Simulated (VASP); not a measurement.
# MgSe (001), 5 units in VASP

Wanted: how MgSe (001), 5 units relaxes, and what it costs to take an electron out.

Method: PBE; plane waves and PAW (Mg, Se), in VASP 6.6.1.

## Step 1: The structure

The cell holds 10 atoms: 5 Mg and 5 Se. Its edges and angles: a = 3.861 Å, b = 3.861 Å, c = 28.920 Å, α = 90.0°, β = 90.0°, γ = 90.0°. It derives from MgSe (rocksalt MgSe). Vacuum lies along c.

## Step 2: Surface relaxation

All atoms relax at the fixed cell.

The input, INCAR:

```
SYSTEM = MgSe
PREC = Normal
ENCUT = 300
EDIFF = 1E-05
NELM = 120
ISMEAR = 0
SIGMA = 0.05
LREAL = .FALSE.
ALGO = Fast
GGA = PE
NBANDS = 30
LORBIT = 11
LWAVE = .FALSE.
LCHARG = .FALSE.
KPAR = 4
IBRION = 2
NSW = 40
ISIF = 2
EDIFFG = -0.03
POTIM = 0.4
MAXMIX = 40
IDIPOL = 3
LDIPOL = .TRUE.
DIPOL = 0.5 0.5 0.5
```

The input, POSCAR:

```
MgSe
1.0
    3.8608030300      0.0000000000      0.0000000000
    0.0000000000      3.8608030300      0.0000000000
    0.0000000000      0.0000000000     28.9200000000
Mg Se
5 5
Direct
    0.5000000000      0.5000000000      0.3112033195
    0.0000000000      0.0000000000      0.4056016598
    0.5000000000      0.5000000000      0.5000000000
    0.0000000000      0.0000000000      0.5943983402
    0.5000000000      0.5000000000      0.6887966805
    0.0000000000      0.0000000000      0.3112033195
    0.5000000000      0.5000000000      0.4056016598
    0.0000000000      0.0000000000      0.5000000000
    0.5000000000      0.5000000000      0.5943983402
    0.0000000000      0.0000000000      0.6887966805
```

The input, KPOINTS:

```
Automatic mesh
0
Gamma
8 8 1
0 0 0
```

The projector-augmented-wave data sets are Mg and Se (PBE family, release 64).

Run with:

```sh
> mpirun -np 4 vasp_std
```

Log:

```text
[banner, memory and clock lines left out]
running    4 mpi-ranks, on    1 nodes
 distrk:  each k-point on    1 cores,    4 groups
 distr:  one band on    1 cores,    1 groups

 POSCAR found type information on POSCAR MgSe
 POSCAR found :  2 types and      10 ions
 LDA part: xc-table for (Slater+PW92), standard interpolation
 POSCAR, INCAR and KPOINTS ok, starting setup
 FFT: planning ... GRIDC
 FFT: planning ... GRID_SOFT
 FFT: planning ... GRID
 WAVECAR not read
 entering main loop
       N       E                     dE             d eps       ncg     rms          rms(c)
DAV:   1     0.198046586764E+03    0.19805E+03   -0.10116E+04   900   0.645E+02
DAV:   2    -0.100814589198E+02   -0.20813E+03   -0.20110E+03  1274   0.151E+02
DAV:   3    -0.378538293563E+02   -0.27772E+02   -0.27591E+02  1076   0.590E+01
DAV:   4    -0.386947185091E+02   -0.84089E+00   -0.83979E+00  1210   0.125E+01
DAV:   5    -0.387113986848E+02   -0.16680E-01   -0.16677E-01  1142   0.161E+00    0.683E+00
RMM:   6    -0.370198971933E+02    0.16915E+01   -0.22663E+00   900   0.452E+00    0.417E+00
RMM:   7    -0.367389065399E+02    0.28099E+00   -0.24536E+00   900   0.461E+00    0.194E+00
RMM:   8    -0.367375779551E+02    0.13286E-02   -0.35659E-01   900   0.205E+00    0.748E-01
RMM:   9    -0.367178224227E+02    0.19756E-01   -0.50776E-02   900   0.791E-01    0.143E-01
RMM:  10    -0.367202483824E+02   -0.24260E-02   -0.20426E-02   901   0.424E-01    0.226E-01
RMM:  11    -0.367189722027E+02    0.12762E-02   -0.27190E-03   900   0.197E-01    0.442E-02
RMM:  12    -0.367194429410E+02   -0.47074E-03   -0.17478E-03   900   0.139E-01    0.308E-02
RMM:  13    -0.367196807292E+02   -0.23779E-03   -0.23119E-04   918   0.559E-02    0.270E-02
RMM:  14    -0.367200231341E+02   -0.34240E-03   -0.88611E-05   770   0.306E-02    0.183E-02
RMM:  15    -0.367201166171E+02   -0.93483E-04   -0.72136E-05   797   0.237E-02    0.370E-03
RMM:  16    -0.367201978555E+02   -0.81238E-04   -0.15806E-05   635   0.121E-02    0.314E-03
RMM:  17    -0.367202136645E+02   -0.15809E-04   -0.48117E-06   514   0.575E-03    0.310E-03
RMM:  18    -0.367202255517E+02   -0.11887E-04   -0.19560E-06   443   0.439E-03    0.161E-03
RMM:  19    -0.367202346390E+02   -0.90872E-05   -0.29313E-06   551   0.518E-03
   1 F= -.36720235E+02 E0= -.36720235E+02  d E =-.367202E+02
 curvature:   0.00 expect dE= 0.000E+00 dE for cont linesearch  0.000E+00
 trial: gam= 0.00000 g(F)=  0.479E-01 g(S)=  0.000E+00 ort = 0.000E+00 (trialstep = 0.100E+01)
 search vector abs. value=  0.479E-01
 bond charge predicted
       N       E                     dE             d eps       ncg     rms          rms(c)
DAV:   1    -0.367608873875E+02   -0.40662E-01   -0.86817E-01  1056   0.352E+00    0.281E-01
RMM:   2    -0.367620139336E+02   -0.11265E-02   -0.40218E-02   900   0.765E-01    0.158E-01
RMM:   3    -0.367635022213E+02   -0.14883E-02   -0.54345E-03   901   0.305E-01    0.124E-01
RMM:   4    -0.367635920397E+02   -0.89818E-04   -0.29652E-03   900   0.185E-01    0.681E-02
RMM:   5    -0.367636534466E+02   -0.61407E-04   -0.60701E-04   895   0.896E-02    0.318E-02
RMM:   6    -0.367636352248E+02    0.18222E-04   -0.11555E-04   863   0.417E-02    0.319E-02
RMM:   7    -0.367635854203E+02    0.49805E-04   -0.69997E-05   819   0.283E-02    0.136E-02
RMM:   8    -0.367636026354E+02   -0.17215E-04   -0.18154E-05   624   0.152E-02    0.733E-03
RMM:   9    -0.367636038342E+02   -0.11988E-05   -0.66800E-06   579   0.898E-03
   2 F= -.36763604E+02 E0= -.36763604E+02  d E =-.433692E-01
[... from here on, the cycles between the ionic steps are left out ...]
   3 F= -.36838053E+02 E0= -.36838053E+02  d E =-.117818E+00
   4 F= -.36843707E+02 E0= -.36843707E+02  d E =-.123472E+00
   5 F= -.36862311E+02 E0= -.36862311E+02  d E =-.186044E-01
   6 F= -.36870359E+02 E0= -.36870359E+02  d E =-.266516E-01
   7 F= -.36873513E+02 E0= -.36873513E+02  d E =-.315450E-02
   8 F= -.36875206E+02 E0= -.36875206E+02  d E =-.484729E-02
   9 F= -.36875758E+02 E0= -.36875758E+02  d E =-.551771E-03
  10 F= -.36876663E+02 E0= -.36876663E+02  d E =-.145714E-02
  11 F= -.36877094E+02 E0= -.36877094E+02  d E =-.430451E-03
 ZBRENT: can't locate minimum, use default step
 trial-energy change:   -0.000430  1 .order   -0.000424   -0.000471   -0.000376
 step:   4.8031(harm=  5.9817)  dis= 0.01399  next Energy=   -36.877836 (dE=-0.117E-02)
 bond charge predicted
       N       E                     dE             d eps       ncg     rms          rms(c)
DAV:   1    -0.368764438467E+02    0.65410E-03   -0.32956E-01   924   0.225E+00    0.205E-01
RMM:   2    -0.368776342746E+02   -0.11904E-02   -0.14348E-02   900   0.492E-01    0.326E-02
RMM:   3    -0.368777917530E+02   -0.15748E-03   -0.13840E-03   897   0.175E-01    0.179E-02
RMM:   4    -0.368778190893E+02   -0.27336E-04   -0.25698E-04   880   0.754E-02    0.213E-02
RMM:   5    -0.368778224626E+02   -0.33733E-05   -0.52753E-05   741   0.351E-02
  12 F= -.36877822E+02 E0= -.36877822E+02  d E =-.115933E-02
 curvature:  -6.92 expect dE=-0.180E-03 dE for cont linesearch -0.207E-04
 trial: gam= 0.00000 g(F)=  0.260E-04 g(S)=  0.000E+00 ort = 0.538E-04 (trialstep = 0.192E+01)
 search vector abs. value=  0.260E-04
 reached required accuracy - stopping structural energy minimisation
```

Run time: 53 s. Hardware: 4 MPI ranks of Intel Xeon 6975P-C (Granite Rapids), shared host; peak memory 0.93 GiB.

The logs omit lines about the potential files and the build; timing stands in the text.

From OUTCAR (step 2):

```text
ion  position               nearest neighbor table
   1  0.500  0.500  0.311-   7 2.73   6 2.73   6 2.73   6 2.73   6 2.73
   2  0.000  0.000  0.406-   8 2.73   6 2.73   7 2.73   7 2.73   7 2.73   7 2.73
   3  0.500  0.500  0.500-   7 2.73   9 2.73   8 2.73   8 2.73   8 2.73   8 2.73
   4  0.000  0.000  0.594-   8 2.73  10 2.73   9 2.73   9 2.73   9 2.73   9 2.73
   5  0.500  0.500  0.689-   9 2.73  10 2.73  10 2.73  10 2.73  10 2.73
   6  0.000  0.000  0.311-   2 2.73   1 2.73   1 2.73   1 2.73   1 2.73
   7  0.500  0.500  0.406-   3 2.73   1 2.73   2 2.73   2 2.73   2 2.73   2 2.73
   8  0.000  0.000  0.500-   2 2.73   4 2.73   3 2.73   3 2.73   3 2.73   3 2.73
   9  0.500  0.500  0.594-   3 2.73   5 2.73   4 2.73   4 2.73   4 2.73   4 2.73
  10  0.000  0.000  0.689-   4 2.73   5 2.73   5 2.73   5 2.73   5 2.73

  LATTYP: Found a simple tetragonal cell.
 ALAT       =     3.8608030300
 C/A-ratio  =     7.4906696289

 Subroutine GETGRP returns: Found 16 space group operations
 (whereof 16 operations were pure point group operations)

The static configuration has the point symmetry D_4h.

 Found     15 irreducible k-points:

   k-points           NKPTS =     15   k-points in BZ     NKDIM =     15   number of bands    NBANDS=     30

   dimension x,y,z NGX =    16 NGY =   16 NGZ =  126
   dimension x,y,z NGXF=    32 NGYF=   32 NGZF=  252

   ENCUT  =  300.0 eV  22.05 Ry    4.70 a.u.   5.45  5.45 40.84*2*pi/ulx,y,z

   NELECT =      40.0000    total number of electrons

 k-points in reciprocal lattice and weights: Automatic mesh
   0.00000000  0.00000000  0.00000000       0.016
   0.12500000  0.00000000  0.00000000       0.062
   0.25000000  0.00000000  0.00000000       0.062
   0.37500000  0.00000000  0.00000000       0.062
   0.50000000  0.00000000  0.00000000       0.031
   0.12500000  0.12500000  0.00000000       0.062
   0.25000000  0.12500000  0.00000000       0.125
   0.37500000  0.12500000  0.00000000       0.125
   0.50000000  0.12500000  0.00000000       0.062
[...]
0.50000000  0.37500000  0.00000000       0.062
   0.50000000  0.50000000  0.00000000       0.016

 dipolmoment           0.000000      0.000000     -0.000000 electrons x Angstroem

 average (electrostatic) potential at core
       1 -42.7168       2 -42.4832       3 -42.4338       4 -42.4832       5 -42.7168
       6 -58.0094       7 -58.2484       8 -58.0166       9 -58.2484      10 -58.0094

 E-fermi :  -1.0941

 k-point     1 :       0.0000    0.0000    0.0000
  band No.  band energies     occupation
    ...
     16      -1.6990      2.00000
     17      -1.6990      2.00000
     18      -1.6916      2.00000
     19      -1.3644      2.00000
     20      -1.3644      2.00000
     21       0.7978      0.00000
     22       1.1066      0.00000
     23       1.2903      0.00000
     24       2.0778      0.00000
     25       2.6002      0.00000
    ...

 k-point     2 :       0.1250    0.0000    0.0000
  band No.  band energies     occupation
    ...
     16      -1.9584      2.00000
     17      -1.7227      2.00000
     18      -1.6630      2.00000
     19      -1.4445      2.00000
     20      -1.3577      2.00000
     21       1.3281      0.00000
     22       1.7099      0.00000
     23       1.7265      0.00000
     24       2.3813      0.00000
     25       2.8392      0.00000
    ...

 k-point     3 :       0.2500    0.0000    0.0000
  band No.  band energies     occupation
    ...
     16      -1.8070      2.00000
     17      -1.7345      2.00000
     18      -1.7272      2.00000
     19      -1.5836      2.00000
     20      -1.3697      2.00000
     21       2.0413      0.00000
     22       2.2999      0.00000
     23       2.5202      0.00000
     24       2.8412      0.00000
     25       3.0200      0.00000
    ...

  Total       -1.0323855     -1.0323855      0.2192511      0.0000000      0.0000000      0.0000000
  in kB       -3.8370626     -3.8370626      0.8148895      0.0000000      0.0000000      0.0000000
  external PRESSURE =      -2.2864119 kB  Pullay stress =       0.0000000 kB

  energy-cutoff  :      300.00
  volume of cell :      431.08
      direct lattice vectors                 reciprocal lattice vectors
     3.860803030  0.000000000  0.000000000     0.259013473  0.000000000  0.000000000
     0.000000000  3.860803030  0.000000000     0.000000000  0.259013473  0.000000000
     0.000000000  0.000000000 28.920000000     0.000000000  0.000000000  0.034578147

 POSITION                                       TOTAL-FORCE (eV/Angst)
 -----------------------------------------------------------------------------------
      1.93040      1.93040      9.09879         0.000000      0.000000     -0.011686
      0.00000      0.00000     11.61705         0.000000     -0.000000     -0.006669
      1.93040      1.93040     14.46000         0.000000     -0.000000      0.000000
      0.00000      3.86080     17.30295         0.000000     -0.000000      0.006669
      1.93040      1.93040     19.82121         0.000000     -0.000000      0.011686
      0.00000      0.00000      8.83601        -0.000000     -0.000000     -0.008044
      1.93040      1.93040     11.72978        -0.000000      0.000000      0.009526
      0.00000      0.00000     14.46000         0.000000     -0.000000      0.000000
      1.93040      1.93040     17.19022         0.000000      0.000000     -0.009526
      0.00000      0.00000     20.08399         0.000000     -0.000000      0.008044
 -----------------------------------------------------------------------------------
    total drift:                                0.000000     -0.000000     -0.000000

  FREE ENERGIE OF THE ION-ELECTRON SYSTEM (eV)
  ---------------------------------------------------
  free  energy   TOTEN  =       -36.8778224626 eV

  energy  without entropy=      -36.8778224626  energy(sigma->0) =      -36.87782246

 reached required accuracy - stopping structural energy minimisation

 vacuum level on the upper side and lower side of the slab         3.977         3.977

 total charge
# of ion       s       p       d       tot
------------------------------------------
    1        0.145   0.113   0.029   0.287
    2        0.141   0.118   0.031   0.291
    3        0.141   0.120   0.033   0.294
    4        0.141   0.118   0.031   0.291
    5        0.145   0.113   0.029   0.287
    6        1.438   2.449   0.009   3.895
    7        1.435   2.507   0.013   3.954
    8        1.435   2.484   0.011   3.930
    9        1.435   2.507   0.013   3.954
   10        1.438   2.449   0.009   3.895
--------------------------------------------------
tot          7.894  12.976   0.208  21.078

[... 3 further parts left out ...]
```

CONTCAR:

```
MgSe
   1.00000000000000
     3.8608030300000000    0.0000000000000000    0.0000000000000000
     0.0000000000000000    3.8608030300000000    0.0000000000000000
     0.0000000000000000    0.0000000000000000   28.9200000000000017
  Mg              Se
     5     5
Direct
     0.5000000000000000    0.5000000000000000    0.3146194103655849
     0.0000000000000000    0.0000000000000000    0.4016961385390347
     0.5000000000000000    0.5000000000000000    0.5000000000000000
     0.0000000000000000    1.0000000000000000    0.5983038614609656
     0.5000000000000000    0.5000000000000000    0.6853805896344153
     0.0000000000000000    0.0000000000000000    0.3055329534871347
     0.5000000000000000    0.5000000000000000    0.4055938948702713
     0.0000000000000000    0.0000000000000000    0.5000000000000000
     0.5000000000000000    0.5000000000000000    0.5944061051297288
     0.0000000000000000    0.0000000000000000    0.6944670465128656
```

The gap is read on the k-mesh alone, so it is an upper bound where the band edges lie off the mesh. The run keeps the 16 symmetry operations of its start, so it cannot find a distortion of lower symmetry.

The steps of the relaxation:

| step | energy less that of the first step (eV) | largest force (eV/Å) |
| --- | --- | --- |
| 1 | 0.0000 | 0.5776 |
| 2 | -0.0434 | 0.4601 |
| 3 | -0.1178 | 0.2704 |
| 4 | -0.1235 | 0.3172 |
| 5 | -0.1421 | 0.2161 |
| 6 | -0.1501 | 0.1106 |
| 7 | -0.1533 | 0.0645 |
| 8 | -0.1550 | 0.0442 |
| 9 | -0.1555 | 0.0314 |
| 10 | -0.1564 | 0.0469 |
| 11 | -0.1569 | 0.0335 |
| 12 | -0.1576 | 0.0117 |

The atoms that moved most (Å):

| atom | dx | dy | dz | length |
| --- | --- | --- | --- | --- |
| Se6 | 0.000 | 0.000 | -0.164 | 0.164 |
| Se10 | 0.000 | 0.000 | 0.164 | 0.164 |
| Mg2 | 0.000 | 0.000 | -0.113 | 0.113 |
| Mg4 | 0.000 | 0.000 | 0.113 | 0.113 |
| Mg5 | 0.000 | 0.000 | -0.099 | 0.099 |
| Mg1 | 0.000 | 0.000 | 0.099 | 0.099 |

The relaxed structure:

```cif
data_structure
_symmetry_space_group_name_H-M 'P 1'
_symmetry_Int_Tables_number 1
_cell_length_a 3.8608
_cell_length_b 3.8608
_cell_length_c 28.9200
_cell_angle_alpha 90.000
_cell_angle_beta 90.000
_cell_angle_gamma 90.000
_cell_volume 431.08
loop_
_atom_site_label
_atom_site_type_symbol
_atom_site_fract_x
_atom_site_fract_y
_atom_site_fract_z
_atom_site_occupancy
Mg1 Mg 0.50000 0.50000 0.31462 1
Mg2 Mg 0.00000 0.00000 0.40170 1
Mg3 Mg 0.50000 0.50000 0.50000 1
Mg4 Mg 0.00000 0.00000 0.59830 1
Mg5 Mg 0.50000 0.50000 0.68538 1
Se6 Se 0.00000 0.00000 0.30553 1
Se7 Se 0.50000 0.50000 0.40559 1
Se8 Se 0.00000 0.00000 0.50000 1
Se9 Se 0.50000 0.50000 0.59441 1
Se10 Se 0.00000 0.00000 0.69447 1
```

Numbers from this step:

```yaml
electronic_cycles: 91
electrons: 40
free_energy_toten: -36.88 eV
fermi_energy: -1.094 eV
labelled_metallic_from_the_levels_on_this_mesh: no
dipole_moment: 0, 0, 0 e·Å
gap_on_the_k_mesh: 1.813 eV
least_direct_gap_on_the_k_mesh: 2.162 eV
```

The run ended after 12 ionic steps, 0.158 eV below its first step, once the forces on the free atoms met EDIFFG = -0.03.

Only the dipole across the slab is computed (IDIPOL = 3); zeros along the plane are no results.

[end of part 1 of 3]

[Lines on the potential files, build, host, timing and source positions are cut from VASP's logs without a mark.]

[Logs are printed without paths, hosts, clocks, repeated set-up lines and the standing remarks that a program may print on its own settings, such as how far it seeks lower states.]

[Hosts, paths, dates, database ids (printed as entryN), source tags and the programs' standing remarks are cut or masked in the printed files.]

[In band tables of VASP the shares of atoms and orbitals are scaled to a sum of 1 inside the atoms' spheres.]

[Runs that stopped without an error message from VASP are left out.]
